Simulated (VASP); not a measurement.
Computed with PBEsol GGA, VASP's PBE PAW potentials (set 64) (plane waves; VASP 6.6.1).

A VASP calculation is set up with these files.

### INCAR
```
# general
SYSTEM  = HfSe2
PREC    = Accurate
ENCUT   = 400
LREAL   = .False.   # projection in real space or not
LASPH   = .True.

# electronic loop
EDIFF   = 1E-6
NELM    = 100   # most electronic steps
ALGO    = Normal   # blocked Davidson
LMAXMIX = 6   # l cut-off of mixed one-centre charges

# smearing
ISMEAR  = 0   # Gaussian
SIGMA   = 0.05   # width (eV)

# functional
GGA     = PS

# ions
IBRION  = 2
NSW     = 60
ISIF    = 3   # ions, shape and volume
EDIFFG  = -0.02   # ionic stop

# output
LWAVE   = .False.
LCHARG  = .False.
```

File KPOINTS:
```
Automatic mesh
0
Gamma
6 6 4
0 0 0
```

### POSCAR
```
HfSe2
1
    1.8632480285    -3.2272399933    -0.0000000000
    1.8632480285     3.2272399933     0.0000000000
    0.0000000000     0.0000000000     6.1338295560
Hf Se
1 2
Direct
  0.0000000000   0.0000000000   1.0000000000
  0.3333330000   0.6666670000   0.2542789907
  0.6666670000   0.3333330000   0.7457210093
```

POTCAR, in this order: Hf_pv Se (PBE.64 set). Program: vasp_std.

Output

### OSZICAR
```
       N       E                     dE             d eps       ncg     rms          rms(c)
DAV:   1     0.775503138383E+02    0.77550E+02   -0.96573E+03   752   0.105E+03
DAV:   2    -0.189441344087E+02   -0.96494E+02   -0.95018E+02   916   0.218E+02
DAV:   3    -0.234577734884E+02   -0.45136E+01   -0.45061E+01  1014   0.435E+01
DAV:   4    -0.234969489711E+02   -0.39175E-01   -0.39167E-01   946   0.479E+00
DAV:   5    -0.234976255492E+02   -0.67658E-03   -0.67623E-03  1021   0.526E-01    0.477E+01
DAV:   6    -0.222917443410E+02    0.12059E+01   -0.41891E+00   846   0.971E+00    0.348E+01
DAV:   7    -0.222143994404E+02    0.77345E-01   -0.13712E+00   874   0.732E+00    0.287E+00
DAV:   8    -0.221788787677E+02    0.35521E-01   -0.14553E-01   818   0.251E+00    0.154E+00
DAV:   9    -0.221752123394E+02    0.36664E-02   -0.34156E-02   972   0.112E+00    0.826E-01
DAV:  10    -0.221752094513E+02    0.28881E-05   -0.26361E-03   874   0.316E-01    0.116E-01
DAV:  11    -0.221752525110E+02   -0.43060E-04   -0.11041E-04   980   0.697E-02    0.171E-01
DAV:  12    -0.221752289730E+02    0.23538E-04   -0.81875E-05   923   0.516E-02    0.280E-02
DAV:  13    -0.221752293670E+02   -0.39400E-06   -0.63919E-06  1006   0.169E-02
   1 F= -.22175229E+02 E0= -.22175229E+02  d E =-.221752E+02
       N       E                     dE             d eps       ncg     rms          rms(c)
DAV:   1    -0.221805248268E+02   -0.52959E-02   -0.17013E-01   720   0.294E+00    0.900E-01
DAV:   2    -0.221773488747E+02    0.31760E-02   -0.10631E-02   916   0.608E-01    0.188E-01
DAV:   3    -0.221766382161E+02    0.71066E-03   -0.11876E-03   895   0.223E-01    0.913E-02
DAV:   4    -0.221764471408E+02    0.19108E-03   -0.46581E-04   976   0.150E-01    0.942E-02
DAV:   5    -0.221764425967E+02    0.45440E-05   -0.24315E-05   948   0.307E-02    0.629E-02
DAV:   6    -0.221764418719E+02    0.72487E-06   -0.54419E-06   923   0.160E-02
   2 F= -.22176442E+02 E0= -.22176441E+02  d E =-.121250E-02
       N       E                     dE             d eps       ncg     rms          rms(c)
DAV:   1    -0.221765213837E+02   -0.78787E-04   -0.28397E-03   727   0.379E-01    0.109E-01
DAV:   2    -0.221764690767E+02    0.52307E-04   -0.17262E-04   937   0.781E-02    0.247E-02
DAV:   3    -0.221764575003E+02    0.11576E-04   -0.19099E-05   902   0.285E-02    0.123E-02
DAV:   4    -0.221764542876E+02    0.32127E-05   -0.82204E-06   973   0.200E-02    0.116E-02
DAV:   5    -0.221764542808E+02    0.68289E-08   -0.41950E-07   444   0.427E-03
   3 F= -.22176454E+02 E0= -.22176454E+02  d E =-.122491E-02
       N       E                     dE             d eps       ncg     rms          rms(c)
DAV:   1    -0.221786502128E+02   -0.21959E-02   -0.91450E-02   720   0.219E+00    0.479E-01
DAV:   2    -0.221770493480E+02    0.16009E-02   -0.45532E-03   897   0.429E-01    0.155E-01
DAV:   3    -0.221766979415E+02    0.35141E-03   -0.77721E-04   909   0.173E-01    0.118E-01
DAV:   4    -0.221766315172E+02    0.66424E-04   -0.84579E-05   958   0.583E-02    0.839E-02
DAV:   5    -0.221766202665E+02    0.11251E-04   -0.24242E-05   931   0.315E-02    0.274E-02
DAV:   6    -0.221766200978E+02    0.16870E-06   -0.18700E-06   714   0.873E-03
   4 F= -.22176620E+02 E0= -.22176618E+02  d E =-.165817E-03
       N       E                     dE             d eps       ncg     rms          rms(c)
DAV:   1    -0.221770825871E+02   -0.46232E-03   -0.14281E-02   720   0.865E-01    0.190E-01
DAV:   2    -0.221768377846E+02    0.24480E-03   -0.69501E-04   896   0.167E-01    0.611E-02
DAV:   3    -0.221767834709E+02    0.54314E-04   -0.11934E-04   909   0.682E-02    0.474E-02
DAV:   4    -0.221767737865E+02    0.96845E-05   -0.12944E-05   951   0.233E-02    0.338E-02
DAV:   5    -0.221767728246E+02    0.96187E-06   -0.37758E-06   839   0.126E-02
   5 F= -.22176773E+02 E0= -.22176771E+02  d E =-.318544E-03
```

File OUTCAR:
```
------------------------ aborting loop because EDIFF is reached ----------------------------------------
  FORCE on cell =-STRESS in cart. coord.  units (eV):
  Direction    XX          YY          ZZ          XY          YZ          ZX
  --------------------------------------------------------------------------------------
  Total        0.0066353      0.0066353      0.0082144      0.0000000     -0.0000000      0.0000000
  in kB        0.1447044      0.1447044      0.1791400      0.0000000     -0.0000000      0.0000000
  external PRESSURE =       0.1561829 kB  Pullay stress =       0.0000000 kB
  volume of cell :       73.47
      direct lattice vectors                 reciprocal lattice vectors
     1.854618520 -3.212293249  0.000000000     0.269597222 -0.155652041 -0.000000000
     1.854618520  3.212293249 -0.000000000     0.269597222  0.155652041 -0.000000000
     0.000000000 -0.000000000  6.165832617     0.000000000  0.000000000  0.162184098
 POSITION                                       TOTAL-FORCE (eV/Angst)
 -----------------------------------------------------------------------------------
      0.00000      0.00000      0.00000         0.000000     -0.000000      0.000000
      1.85462      1.07077      1.57076        -0.000000     -0.000000     -0.009939
      1.85462     -1.07077      4.59508         0.000000      0.000000      0.009939
 -----------------------------------------------------------------------------------
    total drift:                                0.000000     -0.000000      0.000000
  FREE ENERGIE OF THE ION-ELECTRON SYSTEM (eV)
  ---------------------------------------------------
  free  energy   TOTEN  =       -22.1767728246 eV

  energy  without entropy=      -22.1767697817  energy(sigma->0) =      -22.17677130

 reached required accuracy - stopping structural energy minimisation
```
(Selected blocks of OUTCAR.)

CONTCAR:
```
HfSe2
   1.00000000000000
     1.8546185198052667   -3.2122932493998362    0.0000000000000000
     1.8546185198052667    3.2122932493998362   -0.0000000000000000
     0.0000000000000000   -0.0000000000000000    6.1658326172218008
  Hf              Se
     1     2
Direct
     0.0000000000000000    0.0000000000000000    0.0000000000000000
     0.3333330000000032    0.6666669999999968    0.2547517387741269
     0.6666669999999968    0.3333330000000032    0.7452482612258731
```

Without a dispersion term in the relaxation, distances and binding between the weakly bound layers, chains or molecules are unreliable, and so is what depends on them.

The compound is HfSe2 in the 1T layered structure. This run relaxes it. Symmetry was kept, so distortions that lower it aren't found. The start is the result of an earlier pass.
